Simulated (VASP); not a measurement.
Data:

```
CELL_PARAMETERS angstrom
      0.00000     2.49000     2.49000
      2.49000     0.00000     2.49000
      2.49000     2.49000     0.00000
ATOMIC_POSITIONS crystal
  Gd 0.00000 0.00000 0.00000
  N  0.50000 0.50000 0.50000
```

Level of theory: PBE GGA, VASP's PBE PAW potentials (set 64) (plane waves; VASP). Run with 650 eV cut-off, 11×11×11 Γ-centred mesh, first-order Methfessel-Paxton smearing of 0.10 eV, potentials Gd_3 N.

The 4f electrons are frozen in the core of the lanthanide potential, so 4f levels, which can set the real gap, and their magnetism are missing. Finite-difference elastic constants of metals are sensitive to mesh and smearing; shear constants can be off by tens of GPa.

### Question
Give the elastic stiffness tensor with the ions relaxed (GPa, in the frame of the cell).

### Answer

|  | xx | yy | zz | yz | xz | xy |
|---|---|---|---|---|---|---|
| xx | 316 | 76.2 | 76.2 | 0.0 | 0.0 | 0.0 |
| yy | 76.2 | 316 | 76.2 | 0.0 | 0.0 | 0.0 |
| zz | 76.2 | 76.2 | 316 | 0.0 | 0.0 | 0.0 |
| yz | 0.0 | 0.0 | 0.0 | 113 | 0.0 | 0.0 |
| xz | 0.0 | 0.0 | 0.0 | 0.0 | 113 | 0.0 |
| xy | 0.0 | 0.0 | 0.0 | 0.0 | 0.0 | 113 |

### Question
Predict the Hill bulk modulus, Hill shear modulus, Young's modulus, Poisson's ratio.

### Answer

| Item | Value |
|---|---|
| Hill bulk modulus | 156 GPa |
| Hill shear modulus | 1160 kbar |
| Young's modulus | 279 GPa |
| Poisson's ratio | 0.203 |

The compound is GdN in the rock salt structure. The cell was not relaxed at this level. In this run without 4f electrons or spin polarisation, the three optical modes at Γ are imaginary (about 61i cm⁻¹), so the constants belong to a structure held by symmetry, not to a minimum. Real GdN does take the rock salt structure.
